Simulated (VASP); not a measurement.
# CoSi with PBE + D3(BJ) + U: from relaxation to properties, part 6 of 12

What structure does CoSi take at this level, and what are its properties? The start is a computed cell from the Materials Project.

VASP 6.6.1; PBE with D3(BJ), DFT+U (Co d 3 eV), spin-polarised from a ferromagnetic start; plane waves and PAW (Co, Si).

Still holding for the runs below: A U on the itinerant d states of such a compound is hard to justify; it moves the bands at the Fermi level.

So far. Step 5 (Bands along the symmetry lines (PBE + D3(BJ) + U)): Of the bands kept, 2 cross the Fermi level on this path.

## 6. Density of states (PBE + D3(BJ) + U)

Here the states are counted by energy and projected on the atoms. The mesh is finer than in the run before.

Input file INCAR:

```
SYSTEM = CoSi
PREC = Accurate
ENCUT = 400
EDIFF = 1E-06
NELM = 100
ISMEAR = -5
SIGMA = 0.05
LREAL = .FALSE.
ALGO = Normal
GGA = PE
IVDW = 12
NBANDS = 55
ISPIN = 2
MAGMOM = 2 2 2 2 0 0 0 0
LDAU = .TRUE.
LDAUTYPE = 2
LDAUL = 2 -1
LDAUU = 3 0
LDAUJ = 0 0
LDAUPRINT = 1
LASPH = .TRUE.
LMAXMIX = 4
LORBIT = 11
LWAVE = .FALSE.
LCHARG = .FALSE.
KPAR = 4
NEDOS = 2001
```

Input file POSCAR:

```
CoSi
1.0
    4.3353836542      0.0000000000      0.0000000000
    0.0000000000      4.3353836542      0.0000000000
    0.0000000000      0.0000000000      4.3353836542
Co Si
4 4
Direct
    0.8542424464      0.6457575536      0.3542424464
    0.6457575536      0.3542424464      0.8542424464
    0.3542424464      0.8542424464      0.6457575536
    0.1457575536      0.1457575536      0.1457575536
    0.1565623114      0.3434376886      0.6565623114
    0.3434376886      0.6565623114      0.1565623114
    0.6565623114      0.1565623114      0.3434376886
    0.8434376886      0.8434376886      0.8434376886
```

Input file KPOINTS:

```
Automatic mesh
0
Gamma
9 9 9
0 0 0
```

The projector-augmented-wave data sets are Co and Si (PBE family, release 64).

Started as:

```bash
> mpirun -np 4 vasp_std
```

The log of the run:

```text
[... set-up lines as in an earlier step ...]
 entering main loop
       N       E                     dE             d eps       ncg     rms          rms(c)
DAV:   1     0.339985067481E+03    0.33999E+03   -0.16508E+04  9900   0.913E+02
DAV:   2    -0.108389879385E+02   -0.35082E+03   -0.31481E+03  9922   0.242E+02
DAV:   3    -0.456505354319E+02   -0.34812E+02   -0.31924E+02 10859   0.839E+01
DAV:   4    -0.466468255740E+02   -0.99629E+00   -0.99032E+00 11737   0.148E+01
DAV:   5    -0.466736155066E+02   -0.26790E-01   -0.26786E-01 12769   0.206E+00    0.311E+01
DAV:   6    -0.511802307265E+02   -0.45066E+01   -0.25383E+01 12188   0.785E+01    0.230E+01
DAV:   7    -0.438762126030E+02    0.73040E+01   -0.16665E+01 12362   0.581E+01    0.807E+00
DAV:   8    -0.438605471970E+02    0.15665E-01   -0.73620E-01 13644   0.498E+00    0.345E+00
DAV:   9    -0.439603806368E+02   -0.99833E-01   -0.10446E-01 15558   0.300E+00    0.165E+00
DAV:  10    -0.439908343112E+02   -0.30454E-01   -0.53206E-02 15414   0.203E+00    0.751E-01
DAV:  11    -0.439943880229E+02   -0.35537E-02   -0.22375E-02 12524   0.849E-01    0.324E-01
DAV:  12    -0.439950545295E+02   -0.66651E-03   -0.22641E-03 11401   0.330E-01    0.162E-01
DAV:  13    -0.439954008608E+02   -0.34633E-03   -0.28494E-04 12411   0.102E-01    0.413E-02
DAV:  14    -0.439954263853E+02   -0.25524E-04   -0.10173E-04 12099   0.610E-02    0.201E-02
DAV:  15    -0.439954295050E+02   -0.31197E-05   -0.13815E-05 11193   0.216E-02    0.102E-02
DAV:  16    -0.439954281990E+02    0.13061E-05   -0.19178E-06  8164   0.961E-03    0.473E-03
DAV:  17    -0.439954278453E+02    0.35369E-06   -0.98700E-07  6531   0.623E-03
   1 F= -.48205961E+02 E0= -.48205961E+02  d E =0.000000E+00  mag=     0.0001
 -----------------------------------------------------------------------------
|                                                                             |
|           W    W    AA    RRRRR   N    N  II  N    N   GGGG   !!!           |
|           W    W   A  A   R    R  NN   N  II  NN   N  G    G  !!!           |
|           W    W  A    A  R    R  N N  N  II  N N  N  G       !!!           |
|           W WW W  AAAAAA  RRRRR   N  N N  II  N  N N  G  GGG   !            |
|           WW  WW  A    A  R   R   N   NN  II  N   NN  G    G                |
|           W    W  A    A  R    R  N    N  II  N    N   GGGG   !!!           |
|                                                                             |
|     Tetrahedron method does not include variations of the Fermi             |
|     occupations, so forces and stress will be inaccurate. We suggest        |
|     using a different smearing scheme ISMEAR = 1 or 2 for metals in         |
|     relaxations.                                                            |
|                                                                             |
 -----------------------------------------------------------------------------
```

The job ended after 86 s (4 MPI ranks of AMD EPYC 7R43, shared host; peak memory 1.2 GiB; 5.6 min of CPU time).

OUTCAR, selected parts (step 6):

```text
   k-points           NKPTS =     45   k-points in BZ     NKDIM =     45   number of bands    NBANDS=     55

   NELECT =      52.0000    total number of electrons

atom =   1  type =  1  l = 2

 onsite density matrix

spin component  1

  0.7668  0.0151 -0.0108 -0.0151  0.0049
  0.0151  0.7668  0.0011 -0.0151 -0.0118
 -0.0108  0.0011  0.8000 -0.0096  0.0000
 -0.0151 -0.0151 -0.0096  0.7668 -0.0069
  0.0049 -0.0118  0.0000 -0.0069  0.8000

spin component  2

 occupancies and eigenvectors

  o =  0.7477  v =  0.0000  0.0000  0.0000  0.0000  0.0000  0.6475  0.0634  0.2631  0.7109  0.0472      0.0000  0.0000  0.0000  0.0000  0.0000  0.0000  0.0000  0.0000  0.0000  0.0000
  o =  0.7477  v =  0.0000  0.0000  0.0000  0.0000  0.0000 -0.4470  0.7842 -0.0472  0.3373  0.2631      0.0000  0.0000  0.0000  0.0000  0.0000  0.0000  0.0000  0.0000  0.0000  0.0000
  o =  0.7477  v = -0.7384  0.6047 -0.1896 -0.1337  0.1879  0.0000  0.0000  0.0000  0.0000  0.0000      0.0000  0.0000  0.0000  0.0000  0.0000  0.0000  0.0000  0.0000  0.0000  0.0000
  o =  0.7477  v = -0.2720 -0.5035 -0.1879 -0.7754 -0.1896  0.0000  0.0000  0.0000  0.0000  0.0000      0.0000  0.0000  0.0000  0.0000  0.0000  0.0000  0.0000  0.0000  0.0000  0.0000
  o =  0.7970  v =  0.0000  0.0000  0.0000  0.0000  0.0000  0.5774  0.5774  0.0000 -0.5774 -0.0000      0.0000  0.0000  0.0000  0.0000  0.0000  0.0000  0.0000  0.0000  0.0000  0.0000
  o =  0.7970  v = -0.5774 -0.5774  0.0000  0.5774  0.0000  0.0000  0.0000  0.0000  0.0000  0.0000      0.0000  0.0000  0.0000  0.0000  0.0000  0.0000  0.0000  0.0000  0.0000  0.0000
  o =  0.8040  v =  0.0000  0.0000  0.0000  0.0000  0.0000 -0.2182  0.1091  0.8772 -0.1091 -0.3989      0.0000  0.0000  0.0000  0.0000  0.0000  0.0000  0.0000  0.0000  0.0000  0.0000
  o =  0.8040  v =  0.0000  0.0000  0.0000  0.0000  0.0000  0.0000 -0.1890  0.3989 -0.1890  0.8772      0.0000  0.0000  0.0000  0.0000  0.0000  0.0000  0.0000  0.0000  0.0000  0.0000
  o =  0.8040  v = -0.0926  0.2172  0.0104  0.1246 -0.9637  0.0000  0.0000  0.0000  0.0000  0.0000      0.0000  0.0000  0.0000  0.0000  0.0000  0.0000  0.0000  0.0000  0.0000  0.0000
  o =  0.8040  v =  0.1973 -0.0185 -0.9637  0.1788 -0.0104  0.0000  0.0000  0.0000  0.0000  0.0000      0.0000  0.0000  0.0000  0.0000  0.0000  0.0000  0.0000  0.0000  0.0000  0.0000

atom =   2  type =  1  l = 2

 onsite density matrix

spin component  1

  0.7668 -0.0151 -0.0108  0.0151  0.0049
 -0.0151  0.7668 -0.0011 -0.0151  0.0118
 -0.0108 -0.0011  0.8000  0.0096  0.0000
  0.0151 -0.0151  0.0096  0.7668  0.0069
  0.0049  0.0118  0.0000  0.0069  0.8000

spin component  2

 occupancies and eigenvectors

  o =  0.7477  v =  0.0000  0.0000  0.0000  0.0000  0.0000  0.7709  0.5219  0.2162 -0.2490 -0.1571      0.0000  0.0000  0.0000  0.0000  0.0000  0.0000  0.0000  0.0000  0.0000  0.0000
  o =  0.7477  v =  0.0000  0.0000  0.0000  0.0000  0.0000  0.1575 -0.5888  0.1571 -0.7464  0.2162      0.0000  0.0000  0.0000  0.0000  0.0000  0.0000  0.0000  0.0000  0.0000  0.0000
  o =  0.7477  v = -0.5409 -0.7654 -0.0865 -0.2245  0.2525  0.0000  0.0000  0.0000  0.0000  0.0000      0.0000  0.0000  0.0000  0.0000  0.0000  0.0000  0.0000  0.0000  0.0000  0.0000
  o =  0.7477  v =  0.5715 -0.1826  0.2525 -0.7542  0.0865  0.0000  0.0000  0.0000  0.0000  0.0000      0.0000  0.0000  0.0000  0.0000  0.0000  0.0000  0.0000  0.0000  0.0000  0.0000
  o =  0.7970  v =  0.0000  0.0000  0.0000  0.0000  0.0000 -0.5774  0.5774  0.0000 -0.5774  0.0000      0.0000  0.0000  0.0000  0.0000  0.0000  0.0000  0.0000  0.0000  0.0000  0.0000
  o =  0.7970  v =  0.5774 -0.5774  0.0000  0.5774 -0.0000  0.0000  0.0000  0.0000  0.0000  0.0000      0.0000  0.0000  0.0000  0.0000  0.0000  0.0000  0.0000  0.0000  0.0000  0.0000
  o =  0.8040  v =  0.0000  0.0000  0.0000  0.0000  0.0000 -0.0604 -0.2118 -0.1405 -0.1514 -0.9533      0.0000  0.0000  0.0000  0.0000  0.0000  0.0000  0.0000  0.0000  0.0000  0.0000
[...]
o =  0.8040  v = -0.1980 -0.0200 -0.9637 -0.1780 -0.0037  0.0000  0.0000  0.0000  0.0000  0.0000      0.0000  0.0000  0.0000  0.0000  0.0000  0.0000  0.0000  0.0000  0.0000  0.0000

atom =   4  type =  1  l = 2

 onsite density matrix

spin component  1

  0.7668  0.0151  0.0108  0.0151 -0.0049
  0.0151  0.7668 -0.0011  0.0151  0.0118
  0.0108 -0.0011  0.8000 -0.0096  0.0000
  0.0151  0.0151 -0.0096  0.7668 -0.0069
 -0.0049  0.0118  0.0000 -0.0069  0.8000

spin component  2

 occupancies and eigenvectors

  o =  0.7477  v =  0.0000  0.0000  0.0000  0.0000  0.0000  0.7548 -0.1849 -0.2646 -0.5698  0.0374      0.0000  0.0000  0.0000  0.0000  0.0000  0.0000  0.0000  0.0000  0.0000  0.0000
  o =  0.7477  v =  0.0000  0.0000  0.0000  0.0000  0.0000 -0.2222  0.7647 -0.0374 -0.5425 -0.2646      0.0000  0.0000  0.0000  0.0000  0.0000  0.0000  0.0000  0.0000  0.0000  0.0000
  o =  0.7477  v =  0.1859  0.5692 -0.1650 -0.7551 -0.2098  0.0000  0.0000  0.0000  0.0000  0.0000      0.0000  0.0000  0.0000  0.0000  0.0000  0.0000  0.0000  0.0000  0.0000  0.0000
  o =  0.7477  v =  0.7646 -0.5433 -0.2098 -0.2213  0.1650  0.0000  0.0000  0.0000  0.0000  0.0000      0.0000  0.0000  0.0000  0.0000  0.0000  0.0000  0.0000  0.0000  0.0000  0.0000
  o =  0.7970  v =  0.0000  0.0000  0.0000  0.0000  0.0000  0.5774  0.5774 -0.0000  0.5774  0.0000      0.0000  0.0000  0.0000  0.0000  0.0000  0.0000  0.0000  0.0000  0.0000  0.0000
  o =  0.7970  v =  0.5774  0.5774 -0.0000  0.5774 -0.0000  0.0000  0.0000  0.0000  0.0000  0.0000      0.0000  0.0000  0.0000  0.0000  0.0000  0.0000  0.0000  0.0000  0.0000  0.0000
  o =  0.8040  v =  0.0000  0.0000  0.0000  0.0000  0.0000  0.1126 -0.2182  0.1108  0.1056 -0.9572      0.0000  0.0000  0.0000  0.0000  0.0000  0.0000  0.0000  0.0000  0.0000  0.0000
  o =  0.8040  v =  0.0000  0.0000  0.0000  0.0000  0.0000 -0.1869 -0.0040 -0.9572  0.1910 -0.1108      0.0000  0.0000  0.0000  0.0000  0.0000  0.0000  0.0000  0.0000  0.0000  0.0000
  o =  0.8040  v =  0.0921 -0.2171  0.0079  0.1251 -0.9637  0.0000  0.0000  0.0000  0.0000  0.0000      0.0000  0.0000  0.0000  0.0000  0.0000  0.0000  0.0000  0.0000  0.0000  0.0000
  o =  0.8040  v = -0.1976  0.0191 -0.9637  0.1785 -0.0079  0.0000  0.0000  0.0000  0.0000  0.0000      0.0000  0.0000  0.0000  0.0000  0.0000  0.0000  0.0000  0.0000  0.0000  0.0000

 E-fermi :  12.8104

 spin component 1
 k-point     1 :       0.0000    0.0000    0.0000
  band No.  band energies     occupation
    ...
     22      11.7361      1.00000
     23      11.8367      1.00000
     24      11.8367      1.00000
     25      12.8071      1.00000
     26      12.8071      0.86977
     27      12.8071      0.00009
     28      15.6816      0.00000
     29      15.6816      0.00000
     30      15.6816      0.00000
     31      16.0862      0.00000
    ...

 k-point     2 :       0.1111    0.0000    0.0000
  band No.  band energies     occupation
    ...
     22      11.8152      1.00000
     23      11.8457      1.00000
     24      11.9406      1.00000
     25      12.6288      1.00000
     26      12.7712      1.10515
     27      13.1031     -0.00000
     28      15.1945      0.00000
     29      15.3458      0.00000
     30      15.6619      0.00000
     31      15.7399      0.00000
    ...

 Edisp (eV)   -4.21053

  Total      -0.00974    -0.00974    -0.00974     0.00000    -0.00000     0.00000
  in kB      -0.19158    -0.19158    -0.19158     0.00000    -0.00000     0.00000
  external pressure =       -0.19 kB  Pullay stress =        0.00 kB

 POSITION                                       TOTAL-FORCE (eV/Angst)
 -----------------------------------------------------------------------------------
      3.70347      2.79961      1.53578        -0.002622      0.002622     -0.002622
      2.79961      1.53578      3.70347         0.002622     -0.002622     -0.002622
      1.53578      3.70347      2.79961        -0.002622     -0.002622      0.002622
      0.63191      0.63191      0.63191         0.002622      0.002622      0.002622
      0.67876      1.48893      2.84645        -0.001763      0.001763     -0.001763
      1.48893      2.84645      0.67876         0.001763     -0.001763     -0.001763
      2.84645      0.67876      1.48893        -0.001763     -0.001763      0.001763
      3.65663      3.65663      3.65663         0.001763      0.001763      0.001763
 -----------------------------------------------------------------------------------
    total drift:                                0.000000      0.000000      0.000000

  FREE ENERGIE OF THE ION-ELECTRON SYSTEM (eV)
  ---------------------------------------------------
  free  energy   TOTEN  =       -48.2059614730 eV

  energy  without entropy=      -48.2059614730  energy(sigma->0) =      -48.20596147

[... 8 parts as in an earlier step ...]

[... 14 further parts left out ...]
```

With tetrahedra the forces and stress of a metal are not exact derivatives of the energy.

This step gave:

| Item | Value |
| --- | --- |
| irreducible k-points | 45 |
| Fermi energy | 12.81 eV |
| pressure | -0.01916 GPa |
| DOS at the Fermi level | 0.9680 states/eV/cell |

The density of states has structure finer than the step of the table below, so its rows give means over 1 eV, whole bins alone (the curve runs from -12.0 to 3.93 eV). Peaks (eV: height): total -3.0: 17.7, -2.9: 19.6, -2.7: 13.6, -1.5: 13.0; Co d -3.0: 12.6, -2.9: 13.7, -2.7: 9.50, -1.5: 11.6; Si p -5.1: 1.07, -4.2: 1.24, -2.9: 0.947, -2.7: 0.929; Co p -4.2: 0.611, -2.9: 1.37, -2.7: 0.726, -2.5: 0.595; Si s -10.8: 0.695, -9.2: 0.732, -7.4: 0.562, 2.4: 0.453.

States under -12.0 eV and over 3.9 eV are left out; both spin channels agree and are summed. The density of states by energy, zero at the Fermi level; means over each step; values in states/eV/cell:

```
energy (eV)  total    Co d    Si p    Co p    Si s    Co s
        -11   1.55  0.0573  0.0664   0.153   0.518   0.157
        -10  0.869  0.0584  0.0476  0.0935   0.284  0.0558
         -9   2.06   0.245   0.174   0.171   0.553   0.181
         -8   1.34   0.254   0.102   0.104   0.363  0.0716
         -7   1.70   0.336   0.260   0.111   0.201   0.222
         -6   2.96   0.815   0.564   0.205   0.113   0.304
         -5   3.70    1.43   0.632   0.299   0.105   0.212
         -4   4.98    2.87   0.590   0.304  0.0807  0.0817
         -3   11.1    7.93   0.615   0.578  0.0669   0.129
         -2   9.14    7.53   0.307   0.281  0.0289  0.0425
         -1   7.42    6.57   0.120   0.177  0.0260  0.0190
          0   3.86    3.25   0.147   0.128  0.0229  0.0367
          1   2.66    1.81   0.225   0.148  0.0627  0.0415
          2   2.85    1.62   0.260   0.132   0.273  0.0771
          3   3.65    1.56   0.481   0.192   0.318   0.203
```

The finer mesh and the other smearing move the Fermi level by -0.04 eV from the 6×6×6 run, a small shift, which tests the Fermi level alone. Of the states within 0.3 eV of the Fermi level, the largest shares in the PAW spheres are Co d 83 %. The rest lies in smaller channels or between the spheres.

(Part 6 of 12 ends here.)

[Lines on the potential files, build, host, timing and source positions are cut from VASP's logs without a mark.]

[Logs are printed without paths, hosts, clocks, repeated set-up lines and the standing remarks that a program may print on its own settings, such as how far it seeks lower states.]

[Hosts, paths, dates, database ids (printed as entryN), source tags and the programs' standing remarks are cut or masked in the printed files.]

[A measured line is paired with the nearest computed mode of its activity, which favours agreement.]

[In band tables of VASP the shares of atoms and orbitals are scaled to a sum of 1 inside the atoms' spheres.]
